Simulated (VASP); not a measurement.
Calculation: LDA (Ceperley-Alder, Perdew-Zunger), VASP's LDA PAW potentials (set 64) (plane waves; VASP).

The input files of a VASP run:

**KPOINTS**
```
Automatic mesh
0
gamma
  4 4 2
```

POSCAR:
```
MnAs
1.0
  3.4868740000   0.0000000000   0.0000000000
 -1.7434370000   3.0197210000   0.0000000000
  0.0000000000   0.0000000000  11.7634110000
Mn As
4 4
Cartesian
 -0.0000017434   2.0131483399   1.4704263750
  1.7434387434   1.0065726601   7.3521318750
  1.7434387434   1.0065726601  10.2929846250
 -0.0000017434   2.0131483399   4.4112791250
  0.0000000000   0.0000000000   0.0000000000
  0.0000000000   0.0000000000   5.8817055000
 -0.0000017434   2.0131483399   8.8225582500
  1.7434387434   1.0065726601   2.9408527500
```

INCAR:
```
SYSTEM = MnAs
PREC = Accurate
ENCUT = 300
EDIFF = 1E-6
NELM = 100
ALGO = Normal
LREAL = .FALSE.
LASPH = .TRUE.
ISMEAR = -1
SIGMA = 0.1
LMAXMIX = 4
LWAVE = .FALSE.
LCHARG = .FALSE.
ISIF = 2
ISPIN = 2
MAGMOM = 4.0 4.0 4.0 4.0 0.0 0.0 0.0 0.0
LORBIT = 11
```

POTCAR, in this order: Mn_pv As (LDA.64 set). Program: vasp_std.

At this cut-off the stress carries a Pulay error, which pulls relaxed volumes low. The moments were started parallel, and other spin orders were not tried in this run.

### Question
Estimate the energy per atom (σ→0), cell moment, pressure, largest force, band gap (on the k-mesh).

### Answer

The energy per atom (σ→0) comes out as -7.721 eV/atom and the cell moment is 10.52 μB. The band gap (on the k-mesh) comes out as none (metal, semimetal or under 0.01 eV). The pressure is -8.59 GPa and the largest force comes out as 0.149 eV/Å.

File OSZICAR:
```
...
DAV:  11    -0.618906655669E+02   -0.11836E-02   -0.76068E-03  1899   0.666E-01    0.363E-01
DAV:  12    -0.618928315072E+02   -0.21659E-02   -0.32847E-03  1994   0.303E-01    0.228E-01
DAV:  13    -0.618931625221E+02   -0.33101E-03   -0.25020E-04  1839   0.752E-02    0.178E-01
DAV:  14    -0.618933567428E+02   -0.19422E-03   -0.61383E-04  1746   0.157E-01    0.430E-02
DAV:  15    -0.618933750968E+02   -0.18354E-04   -0.56641E-05  1633   0.290E-02    0.292E-02
DAV:  16    -0.618933773045E+02   -0.22077E-05   -0.79125E-06  1615   0.177E-02    0.133E-02
DAV:  17    -0.618933767530E+02    0.55153E-06   -0.34405E-06  1266   0.793E-03
   1 F= -.61893377E+02 E0= -.61767797E+02  d E =-.251160E+00  mag=    10.5240
```

The structure was generated: MnAs was put into an ordered model structure, which need not be its known phase. The cell was not relaxed at this level. The k-mesh is coarse (spacing up to 0.52 per Å, 2π included), so the numbers may not be converged in it.
